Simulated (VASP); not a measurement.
Calculation: PBEsol GGA, VASP's PBE PAW potentials (set 64) (plane waves; VASP).

Input for VASP

**INCAR**
```
# general
SYSTEM  = TiPd3
PREC    = Accurate
ENCUT   = 300   # plane-wave cut-off (eV)
LREAL   = .FALSE.
LASPH   = .TRUE.

# electronic loop
EDIFF   = 1E-6
NELM    = 100   # most electronic steps
ALGO    = Normal   # blocked Davidson
LMAXMIX = 4   # l cut-off of mixed one-centre charges

# smearing
ISMEAR  = -1
SIGMA   = 0.1   # width (eV)

# functional
GGA     = PS   # PBEsol

# ions
ISIF    = 2

# output
LWAVE   = .FALSE.
LCHARG  = .FALSE.
```

### KPOINTS
```
Automatic
0
Gamma
 5 5 5
```

File POSCAR:
```
TiPd3
1
    3.8200000000     0.0000000000     0.0000000000
    0.0000000000     3.8200000000     0.0000000000
    0.0000000000     0.0000000000     3.8200000000
Ti Pd
1 3
Direct
  0.0000000000   0.0000000000   0.0000000000
  0.0000000000   0.5000000000   0.5000000000
  0.5000000000   0.0000000000   0.5000000000
  0.5000000000   0.5000000000   0.0000000000
```

POTCAR, in this order: Ti_sv Pd (PBE.64 set). Program: vasp_std.

Output of the run:

### OUTCAR
```
 ion  position               nearest neighbor table
   1  0.000  0.000  0.000-   2 2.70   3 2.70   4 2.70   2 2.70   3 2.70   2 2.70   4 2.70   2 2.70
                             3 2.70   4 2.70   3 2.70   4 2.70
   2  0.000  0.500  0.500-   1 2.70   3 2.70   4 2.70   1 2.70   4 2.70   1 2.70   3 2.70   1 2.70
                             3 2.70   4 2.70   4 2.70   3 2.70
   3  0.500  0.000  0.500-   1 2.70   2 2.70   4 2.70   1 2.70   4 2.70   2 2.70   4 2.70   4 2.70
                             1 2.70   2 2.70   1 2.70   2 2.70
   4  0.500  0.500  0.000-   1 2.70   2 2.70   3 2.70   2 2.70   3 2.70   1 2.70   3 2.70   3 2.70
                             1 2.70   2 2.70   2 2.70   1 2.70
  LATTYP: Found a simple cubic cell.
 ALAT       =     3.8200000000
 Subroutine PRICEL returns:
 Original cell was already a primitive cell.
 Subroutine GETGRP returns: Found 48 space group operations
The static configuration has the point symmetry O_h .
The dynamic configuration has the point symmetry O_h .
 Subroutine INISYM returns: Found 48 space group operations
 Subroutine IBZKPT returns following result:
 Found     10 irreducible k-points:

 Following reciprocal coordinates:
            Coordinates               Weight
  0.000000  0.000000  0.000000      1.000000
  0.200000  0.000000  0.000000      6.000000
  0.400000  0.000000  0.000000      6.000000
  0.200000  0.200000  0.000000     12.000000
  0.400000  0.200000  0.000000     24.000000
  0.400000  0.400000  0.000000     12.000000
  0.200000  0.200000  0.200000      8.000000
  0.400000  0.200000  0.200000     24.000000
  0.400000  0.400000  0.200000     24.000000
  0.400000  0.400000  0.400000      8.000000
   k-points           NKPTS =     10   k-points in BZ     NKDIM =     10   number of bands    NBANDS=     25
   number of dos      NEDOS =    301   number of ions     NIONS =      4
   total plane-waves  NPLWV =  13824
   dimension x,y,z NGX =    24 NGY =   24 NGZ =   24
   dimension x,y,z NGXF=    48 NGYF=   48 NGZF=   48
   ions per type =               1   3
   PREC   = accura    normal or accurate (medium, high low for compatibility)
   ISTART =      0    job   : 0-new  1-cont  2-samecut
   ICHARG =      2    charge: 1-file 2-atom 10-const
   ISPIN  =      1    spin polarized calculation?
   LNONCOLLINEAR =      F non collinear calculations
   LSORBIT =      F    spin-orbit coupling
   INIWAV =      1    electr: 0-lowe 1-rand  2-diag
   ENCUT  =  300.0 eV  22.05 Ry    4.70 a.u.   5.39  5.39  5.39*2*pi/ulx,y,z
   NELM   =    100;   NELMIN=  2; NELMDL= -5     # of ELM steps
   EDIFF  = 0.1E-05   stopping-criterion for ELM
   LREAL  =      F    real-space projection
   NLSPLINE    = F    spline interpolate recip. space projectors
   LMAXMIX     =    4 max onsite mixed and CHGCAR
   VOSKOWN=      0    Vosko Wilk Nusair interpolation
   EDIFFG = 0.1E-04   stopping-criterion for IOM
   NSW    =      0    number of steps for IOM
   NBLOCK =      1;   KBLOCK =      1    inner block; outer block
   IBRION =     -1    ionic relax: 0-MD 1-quasi-New 2-CG
   NFREE  =      0    steps in history (QN), initial steepest desc. (CG)
   ISIF   =      2    stress and relaxation
   ISYM   =      2    0-nonsym 1-usesym 2-fastsym
   TEIN   =    0.0    initial temperature
   TEBEG  =    0.0;   TEEND  =   0.0 temperature during run
   SMASS  =  -3.00    Nose mass-parameter (am)
   PSTRESS=    0.0 pullay stress
   NELECT =      42.0000    total number of electrons
   EFERMI =   0.00;   METHOD = LEGACY
   ISMEAR =    -1;   SIGMA  =   0.10  broadening in eV -4-tet -1-fermi 0-gaus
   IALGO  =     38    algorithm
   LDIAG  =      T    sub-space diagonalisation (order eigenvalues)
   IMIX   =      4    mixing-type and parameters
     AMIX     =   0.40;   BMIX     =  1.00
     AMIX_MAG =   1.60;   BMIX_MAG =  1.00
     AMIN     =   0.10
   GGA     = PS    functional components
   VOSKOWN =     0    Vosko Wilk Nusair interpolation
   LHFCALC =     F    Hartree Fock is set to
...
```

OSZICAR:
```
       N       E                     dE             d eps       ncg     rms          rms(c)
DAV:   1     0.282058095587E+03    0.28206E+03   -0.15435E+04   500   0.126E+03
DAV:   2    -0.122925895017E+02   -0.29435E+03   -0.28858E+03   533   0.366E+02
DAV:   3    -0.318856254729E+02   -0.19593E+02   -0.19256E+02   700   0.909E+01
DAV:   4    -0.324010047501E+02   -0.51538E+00   -0.51416E+00   582   0.150E+01
DAV:   5    -0.324136643342E+02   -0.12660E-01   -0.12653E-01   666   0.231E+00    0.183E+01
DAV:   6    -0.298754986922E+02    0.25382E+01   -0.21821E+01   697   0.348E+01    0.118E+01
DAV:   7    -0.295768291208E+02    0.29867E+00   -0.19672E+01   700   0.308E+01    0.711E+00
DAV:   8    -0.289303452100E+02    0.64648E+00   -0.18898E+00   691   0.102E+01    0.268E+00
DAV:   9    -0.289371923901E+02   -0.68472E-02   -0.70606E-01   760   0.484E+00    0.169E+00
DAV:  10    -0.288981555894E+02    0.39037E-01   -0.22182E-01   742   0.351E+00    0.193E-01
DAV:  11    -0.288987091871E+02   -0.55360E-03   -0.44063E-03   636   0.471E-01    0.192E-01
DAV:  12    -0.288982588478E+02    0.45034E-03   -0.18455E-03   742   0.275E-01    0.257E-02
DAV:  13    -0.288982548567E+02    0.39911E-05   -0.60920E-05   653   0.515E-02    0.798E-03
DAV:  14    -0.288982539548E+02    0.90187E-06   -0.74491E-06   633   0.181E-02
   1 F= -.28898254E+02 E0= -.28875508E+02  d E =-.454915E-01
```

**OUTCAR**
```
------------------------ aborting loop because EDIFF is reached ----------------------------------------
  FORCE on cell =-STRESS in cart. coord.  units (eV):
  Direction    XX          YY          ZZ          XY          YZ          ZX
  --------------------------------------------------------------------------------------
  Total        2.8454571      2.8454571      2.8454571      0.0000000      0.0000000      0.0000000
  in kB       81.7847899     81.7847899     81.7847899      0.0000000      0.0000000      0.0000000
  external PRESSURE =      81.7847899 kB  Pullay stress =       0.0000000 kB
  volume of cell :       55.74
      direct lattice vectors                 reciprocal lattice vectors
     3.820000000  0.000000000  0.000000000     0.261780105  0.000000000  0.000000000
     0.000000000  3.820000000  0.000000000     0.000000000  0.261780105  0.000000000
     0.000000000  0.000000000  3.820000000     0.000000000  0.000000000  0.261780105
 POSITION                                       TOTAL-FORCE (eV/Angst)
 -----------------------------------------------------------------------------------
      0.00000      0.00000      0.00000         0.000000      0.000000      0.000000
      0.00000      1.91000      1.91000         0.000000      0.000000      0.000000
      1.91000      0.00000      1.91000         0.000000      0.000000      0.000000
      1.91000      1.91000      0.00000         0.000000      0.000000      0.000000
 -----------------------------------------------------------------------------------
    total drift:                                0.000000     -0.000000     -0.000000
  FREE ENERGIE OF THE ION-ELECTRON SYSTEM (eV)
  ---------------------------------------------------
  free  energy   TOTEN  =       -28.8982539548 eV

  energy  without entropy=      -28.8527624461  energy(sigma->0) =      -28.87550820
```
(Selected blocks of OUTCAR.)

OUTCAR:
```
 val. band max:       11.1642940057   @ k =   0.2000   0.2000   0.0000

 cond. band min:      11.6363173294   @ k =   0.4000   0.0000   0.0000


 Fermi energy:        11.5435531501

 k-point     1 :       0.0000    0.0000    0.0000
  band No.  band energies     occupation
      1     -46.2130      2.00000
      2     -22.5672      2.00000
      3     -22.5672      2.00000
      4     -22.5672      2.00000
      5       3.2420      2.00000
      6       4.9010      2.00000
      7       5.1362      2.00000
      8       5.1362      2.00000
      9       5.4268      2.00000
     10       5.4268      2.00000
     11       5.4268      2.00000
     12       8.0675      2.00000
     13       8.0675      2.00000
     14       8.0675      2.00000
     15       9.7177      2.00000
     16       9.7177      2.00000
     17      10.5008      1.99994
     18      11.0289      1.98843
     19      11.0289      1.98843
     20      11.0289      1.98843
     21      12.8683      0.00000
     22      12.8683      0.00000
     23      13.5524      0.00000
     24      13.5524      0.00000
     25      13.5581      0.00000

 k-point     2 :       0.2000    0.0000    0.0000
  band No.  band energies     occupation
      1     -46.2119      2.00000
      2     -22.5782      2.00000
      3     -22.5684      2.00000
      4     -22.5684      2.00000
      5       3.7434      2.00000
      6       5.1945      2.00000
      7       5.3507      2.00000
      8       5.5043      2.00000
      9       5.6095      2.00000
     10       5.7234      2.00000
     11       5.7234      2.00000
     12       7.8059      2.00000
     13       8.2021      2.00000
     14       8.2021      2.00000
     15       9.3832      2.00000
     16       9.7629      2.00000
     17       9.9847      2.00000
     18       9.9847      2.00000
     19      10.1658      2.00000
     20      11.0299      1.98831
     21      11.8686      0.07466
     22      12.4929      0.00015
     23      12.4929      0.00015
...
```

At this cut-off the stress carries a Pulay error, which pulls relaxed volumes low.

The structure comes from a measured TiPd3 entry of the Crystallography Open Database, whose conditions weren't checked. The cell was not relaxed at this level. The k-mesh is coarse (spacing up to 0.33 per Å, 2π included), so the numbers may not be converged in it. TiPd3 is a metal: the apparent gap between the printed valence and conduction band edges is an artefact of the few k-points. The run is one of a series of settings (KPOINTS 5×5×5 Γ-centred mesh against the base run), some of them coarse on purpose.
